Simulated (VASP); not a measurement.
Data:

```xyz
2
Lattice="1.2451 -2.1566 0.0000 1.2451 2.1566 0.0000 0.0000 0.0000 4.0232" Properties=species:S:1:pos:R:3 pbc="T T T"
Co     1.3201     0.7189     1.0058
Co     1.2451    -0.7189     3.0174
```
Starting moments (μB, in the order of the record's atoms Co Co): 1.6 1.6.

The numbers are results of PBE GGA, VASP's PBE PAW potentials (set 64) (plane waves; VASP), not measurements. Settings: 480 eV cut-off, 16×16×8 Γ-centred mesh, first-order Methfessel-Paxton smearing of 0.10 eV, potentials Co.

**Question.** Give the force on each atom (eV/Å).

**Answer.** 
```csv
atom,Fx,Fy,Fz
Co1,-0.196,-0.004,0.000
Co2,0.196,0.004,0.000
```

**Question.** Give the stress tensor in GPa (positive for a compressed cell).

**Answer.** 
```
-0.35   1.27   0.00
 1.27  -0.19   0.00
 0.00   0.00   0.33
```
The pressure is its mean diagonal, -0.07 GPa.

The compound is Co in the hcp structure. This cell was strained or had an atom moved on purpose.
